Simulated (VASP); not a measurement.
Level of theory: PBEsol GGA, VASP's PBE PAW potentials (set 64) (plane waves; VASP).

The input files of a VASP run:

KPOINTS:
```
Automatic mesh
0
Gamma
12 12 12
0 0 0
```

INCAR:
```
ALGO = Normal
EDIFF = 1E-7
ENCUT = 400
GGA = PS
ISIF = 2
ISMEAR = 0
LASPH = T
LCHARG = F
LMAXMIX = 4
LORBIT = 11
LREAL = F
LWAVE = T
NELM = 100
PREC = Accurate
SIGMA = 0.05
SYSTEM = GaSb
```

File KPOINTS_OPT:
```
k-points along high-symmetry lines
16
Line-mode
Reciprocal
  0.000000   0.000000   0.000000 ! GAMMA
 -0.500000  -0.500000   0.000000 ! X

 -0.500000  -0.500000   0.000000 ! X
 -0.375000  -0.375000   0.250000 ! U

 -0.375000   0.000000   0.375000 ! K
  0.000000   0.000000   0.000000 ! GAMMA

  0.000000   0.000000   0.000000 ! GAMMA
  0.000000   0.000000   0.500000 ! L

  0.000000   0.000000   0.500000 ! L
 -0.500000  -0.250000   0.250000 ! W

 -0.500000  -0.250000   0.250000 ! W
 -0.500000  -0.500000   0.000000 ! X
```

File POSCAR:
```
GaSb
1.0
  0.0000000000   2.9598947026   2.9598947026
  2.9598947026   0.0000000000   2.9598947026
  2.9598947026   2.9598947026   0.0000000000
Ga Sb
1 1
Direct
  0.0000000000   0.0000000000   0.0000000000
  0.2500000000   0.2500000000   0.2500000000
```

POTCAR, in this order: Ga_d Sb (PBE.64 set). Program: vasp_std.

The run wrote:

File OSZICAR:
```
       N       E                     dE             d eps       ncg     rms          rms(c)
DAV:   1     0.704076435657E+02    0.70408E+02   -0.78732E+03  1912   0.153E+03
DAV:   2    -0.315301231940E+01   -0.73561E+02   -0.71537E+02  2042   0.282E+02
DAV:   3    -0.809764311742E+01   -0.49446E+01   -0.49124E+01  2312   0.676E+01
DAV:   4    -0.818052731798E+01   -0.82884E-01   -0.82863E-01  2247   0.977E+00
DAV:   5    -0.818244538760E+01   -0.19181E-02   -0.19180E-02  2299   0.125E+00    0.357E+00
DAV:   6    -0.809236853049E+01    0.90077E-01   -0.10251E-01  2470   0.653E+00    0.213E+00
DAV:   7    -0.805828827726E+01    0.34080E-01   -0.66672E-02  2172   0.262E+00    0.392E-01
DAV:   8    -0.805844115980E+01   -0.15288E-03   -0.57719E-03  2408   0.115E+00    0.132E-01
DAV:   9    -0.805868708178E+01   -0.24592E-03   -0.52898E-04  2038   0.191E-01    0.450E-02
DAV:  10    -0.805867379603E+01    0.13286E-04   -0.20825E-05  2364   0.417E-02    0.116E-02
DAV:  11    -0.805868280855E+01   -0.90125E-05   -0.12097E-05  2027   0.267E-02    0.370E-03
DAV:  12    -0.805868294483E+01   -0.13627E-06   -0.36397E-07  2247   0.527E-03    0.125E-03
DAV:  13    -0.805868287816E+01    0.66669E-07   -0.54677E-08  1461   0.250E-03
   1 F= -.80586829E+01 E0= -.80586829E+01  d E =-.167798E-16
       N       E                     dE             ncg
       N       E                     dE             ncg
```

File OUTCAR:
```
------------------------ aborting loop because EDIFF is reached ----------------------------------------
  FORCE on cell =-STRESS in cart. coord.  units (eV):
  Direction    XX          YY          ZZ          XY          YZ          ZX
  --------------------------------------------------------------------------------------
  Total        1.9933669      1.9933669      1.9933669      0.0000000      0.0000000     -0.0000000
  in kB       61.5799099     61.5799099     61.5799099      0.0000000      0.0000000     -0.0000000
  external PRESSURE =      61.5799099 kB  Pullay stress =       0.0000000 kB
  volume of cell :       51.86
      direct lattice vectors                 reciprocal lattice vectors
     0.000000000  2.959894703  2.959894703    -0.168924928  0.168924928  0.168924928
     2.959894703  0.000000000  2.959894703     0.168924928 -0.168924928  0.168924928
     2.959894703  2.959894703  0.000000000     0.168924928  0.168924928 -0.168924928
  FREE ENERGIE OF THE ION-ELECTRON SYSTEM (eV)
  ---------------------------------------------------
  free  energy   TOTEN  =        -8.0586828782 eV

  energy  without entropy=       -8.0586828782  energy(sigma->0) =       -8.05868288

 total charge

# of ion       s       p       d       tot
------------------------------------------
    1        0.910   0.866   9.975  11.750
    2        1.122   1.404   0.035   2.560
--------------------------------------------------
tot          2.032   2.270  10.009  14.311
```
(Selected blocks of OUTCAR.)

### OUTCAR
```
 val. band max:        5.7961029909   @ k =   0.0000   0.0000   0.0000

 cond. band min:       6.3604551899   @ k =   0.5000   0.0000   0.0000


 Fermi energy:         6.0639833359

 k-point     1 :       0.0000    0.0000    0.0000
  band No.  band energies     occupation
      1      -9.4280      2.00000
      2      -9.4280      2.00000
      3      -9.4280      2.00000
      4      -9.3604      2.00000
      5      -9.3604      2.00000
      6      -6.4433      2.00000
      7       5.7961      2.00000
      8       5.7961      2.00000
      9       5.7961      2.00000
     10       6.5152      0.00000
     11       8.5163      0.00000
     12       8.5163      0.00000
     13       8.5163      0.00000

 k-point     2 :       0.0833    0.0000    0.0000
  band No.  band energies     occupation
      1      -9.4311      2.00000
      2      -9.4268      2.00000
      3      -9.4268      2.00000
      4      -9.3606      2.00000
      5      -9.3606      2.00000
      6      -6.3624      2.00000
      7       4.5917      2.00000
      8       5.6469      2.00000
      9       5.6469      2.00000
     10       7.1262      0.00000
     11       8.7137      0.00000
     12       8.7137      0.00000
     13       8.8813      0.00000

 k-point     3 :       0.1667    0.0000    0.0000
  band No.  band energies     occupation
      1      -9.4392      2.00000
      2      -9.4236      2.00000
      3      -9.4236      2.00000
      4      -9.3608      2.00000
      5      -9.3608      2.00000
      6      -6.1239      2.00000
      7       3.0282      2.00000
      8       5.3192      2.00000
      9       5.3192      2.00000
     10       7.0778      0.00000
     11       9.1322      0.00000
     12       9.1322      0.00000
     13      10.0223      0.00000

 k-point     4 :       0.2500    0.0000    0.0000
  band No.  band energies     occupation
      1      -9.4502      2.00000
      2      -9.4196      2.00000
      3      -9.4196      2.00000
...
```

Unless said otherwise, spin-orbit coupling is left out, though it shifts the bands of the heavy elements here.

The compound is GaSb in the zinc blende structure. This cell is one point of a volume scan, at 0.91 of the reference volume.
